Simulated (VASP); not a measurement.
All values below come from r2SCAN meta-GGA, VASP's PBE PAW potentials (set 64) (plane waves; VASP).

A VASP calculation is set up with these files.

File KPOINTS:
```
Automatic mesh
0
Gamma
11 11 11
0 0 0
```

### POSCAR
```
CsAu
1
    4.2800892942     0.0000000000     0.0000000000
    0.0000000000     4.2800892942     0.0000000000
   -0.0000000000    -0.0000000000     4.2800892942
Cs Au
1 1
Direct
  0.0000000000   0.0000000000   0.0000000000
  0.5000000000   0.5000000000   0.5000000000
```

### INCAR
```
! general
SYSTEM  = CsAu
PREC    = Accurate
ENCUT   = 400
LREAL   = .FALSE.
LASPH   = .TRUE.
NBANDS  = 42

! electronic loop
EDIFF   = 1E-7
NELM    = 100   ! most electronic steps
ALGO    = Normal
LMAXMIX = 6
LMIXTAU = .TRUE.

! smearing
ISMEAR  = 0
SIGMA   = 0.01   ! width (eV)

! functional
METAGGA = R2SCAN

! output
LWAVE   = .FALSE.
LCHARG  = .FALSE.
NEDOS   = 1001

! other
LOPTICS = .TRUE.
LPEAD   = .TRUE.
CSHIFT  = 0.1
```

POTCAR, in this order: Cs_sv Au (PBE.64 set). Program: vasp_std.

Output of the run:

**OSZICAR**
```
       N       E                     dE             d eps       ncg     rms          rms(c)
DAV:   1     0.242135374308E+02    0.24214E+02   -0.68523E+03  4704   0.348E+02
DAV:   2    -0.782377764260E+02   -0.10245E+03   -0.90692E+02  5696   0.101E+02
DAV:   3    -0.824198509210E+02   -0.41821E+01   -0.41422E+01  5770   0.196E+01
DAV:   4    -0.824420122348E+02   -0.22161E-01   -0.22157E-01  5472   0.144E+00
DAV:   5    -0.824422429079E+02   -0.23067E-03   -0.23067E-03  5634   0.157E-01    0.313E+00
DAV:   6    -0.768669271748E+02    0.55753E+01   -0.13210E+00  4882   0.487E+00    0.224E+00
DAV:   7    -0.762593420688E+02    0.60759E+00   -0.15457E-01  4850   0.168E+00    0.114E+00
DAV:   8    -0.762572582342E+02    0.20838E-02   -0.12431E-01  4832   0.151E+00    0.542E-01
DAV:   9    -0.759225734601E+02    0.33468E+00   -0.31048E-01  4750   0.177E+00    0.486E-01
DAV:  10    -0.763035400939E+02   -0.38097E+00   -0.14394E-01  4734   0.105E+00    0.179E-01
DAV:  11    -0.763386968010E+02   -0.35157E-01   -0.22071E-02  5004   0.549E-01    0.508E-02
DAV:  12    -0.763386810840E+02    0.15717E-04   -0.13169E-03  5570   0.119E-01    0.891E-02
DAV:  13    -0.763402412575E+02   -0.15602E-02   -0.16731E-03  4988   0.157E-01    0.284E-02
DAV:  14    -0.763408094816E+02   -0.56822E-03   -0.75187E-04  4828   0.108E-01    0.990E-03
DAV:  15    -0.763410268386E+02   -0.21736E-03   -0.19655E-04  4866   0.601E-02    0.368E-03
DAV:  16    -0.763410923084E+02   -0.65470E-04   -0.27601E-05  5142   0.220E-02    0.361E-03
DAV:  17    -0.763410942793E+02   -0.19710E-05   -0.53195E-07  5626   0.286E-03    0.220E-03
DAV:  18    -0.763410940045E+02    0.27478E-06   -0.18789E-07  5168   0.197E-03    0.605E-04
DAV:  19    -0.763410942617E+02   -0.25716E-06   -0.13099E-07  4656   0.146E-03    0.227E-04
DAV:  20    -0.763410942435E+02    0.18191E-07   -0.14586E-08  4312   0.437E-04
   1 F= -.76341094E+02 E0= -.76341094E+02  d E =-.206605E-15
 imaginary and real dielectric function
```

OUTCAR:
```
------------------------ aborting loop because EDIFF is reached ----------------------------------------
  FORCE on cell =-STRESS in cart. coord.  units (eV):
  Direction    XX          YY          ZZ          XY          YZ          ZX
  --------------------------------------------------------------------------------------
  Total       -0.0180016     -0.0180016     -0.0180016      0.0000000      0.0000000      0.0000000
  in kB       -0.3678434     -0.3678434     -0.3678434      0.0000000      0.0000000      0.0000000
  external PRESSURE =      -0.3678434 kB  Pullay stress =       0.0000000 kB
  volume of cell :       78.41
      direct lattice vectors                 reciprocal lattice vectors
     4.280089294  0.000000000  0.000000000     0.233639985  0.000000000  0.000000000
     0.000000000  4.280089294  0.000000000     0.000000000  0.233639985  0.000000000
     0.000000000  0.000000000  4.280089294     0.000000000  0.000000000  0.233639985
 POSITION                                       TOTAL-FORCE (eV/Angst)
 -----------------------------------------------------------------------------------
      0.00000      0.00000      0.00000         0.000000      0.000000      0.000000
      2.14004      2.14004      2.14004         0.000000      0.000000      0.000000
 -----------------------------------------------------------------------------------
    total drift:                                0.000000      0.000000      0.000000
  FREE ENERGIE OF THE ION-ELECTRON SYSTEM (eV)
  ---------------------------------------------------
  free  energy   TOTEN  =       -76.3410942435 eV

  energy  without entropy=      -76.3410942435  energy(sigma->0) =      -76.34109424

 plasma frequency squared (from intraband transitions) (eV^2)
  --------------------------------------------------------------------------------------
       0.000       0.000       0.000
       0.000       0.000       0.000
       0.000       0.000       0.000

 plasma frequency squared (from interband transitions, int dw w eps(2)(w)) (eV^2)
  --------------------------------------------------------------------------------------
     320.371       0.000      -0.000      -0.000       0.000      -0.000
      -0.000       0.000     320.371       0.000      -0.000      -0.000
       0.000       0.000      -0.000       0.000     320.371       0.000
```
(Selected blocks of OUTCAR.)

OUTCAR:
```
 val. band max:        1.5391238646   @ k =   0.4545   0.4545   0.4545

 cond. band min:       3.1607386865   @ k =   0.4545   0.0000   0.0000


 Fermi energy:         1.5899411279

 k-point     1 :       0.0000    0.0000    0.0000
  band No.  band energies     occupation
      1     -20.4711      2.00000
      2      -6.6698      2.00000
      3      -6.6698      2.00000
      4      -6.6698      2.00000
      5      -1.2209      2.00000
      6      -0.8100      2.00000
      7      -0.8100      2.00000
      8      -0.4116      2.00000
      9      -0.4116      2.00000
     10      -0.4116      2.00000
     11       6.0943      0.00000
     12       6.0943      0.00000
     13       8.6726      0.00000
     14       8.6726      0.00000
     15       8.6726      0.00000
     16      10.3774      0.00000
     17      10.3774      0.00000
     18      10.3774      0.00000
     19      11.2521      0.00000
     20      14.5737      0.00000
     21      14.5737      0.00000
     22      14.5737      0.00000
     23      15.5830      0.00000
     24      15.5830      0.00000
     25      20.1279      0.00000
     26      20.4059      0.00000
     27      20.4059      0.00000
     28      20.4059      0.00000
     29      23.2801      0.00000
     30      23.2801      0.00000
     31      23.2801      0.00000
     32      24.1505      0.00000
     33      24.1505      0.00000
     34      24.7892      0.00000
     35      26.4063      0.00000
     36      26.4063      0.00000
     37      26.4063      0.00000
     38      30.9560      0.00000
     39      32.4592      0.00000
     40      32.4592      0.00000
     41      32.4592      0.00000
     42      33.0393      0.00000

 k-point     2 :       0.0909    0.0000    0.0000
  band No.  band energies     occupation
      1     -20.4669      2.00000
      2      -6.7423      2.00000
      3      -6.6662      2.00000
      4      -6.6662      2.00000
      5      -1.1063      2.00000
      6      -0.8028      2.00000
...
```

Unless said otherwise, spin-orbit coupling is left out, though it shifts the bands of the heavy elements here.

The structure comes from a computed database's CsAu entry (Pm-3m); how it stands against other phases isn't given here. It was relaxed first.
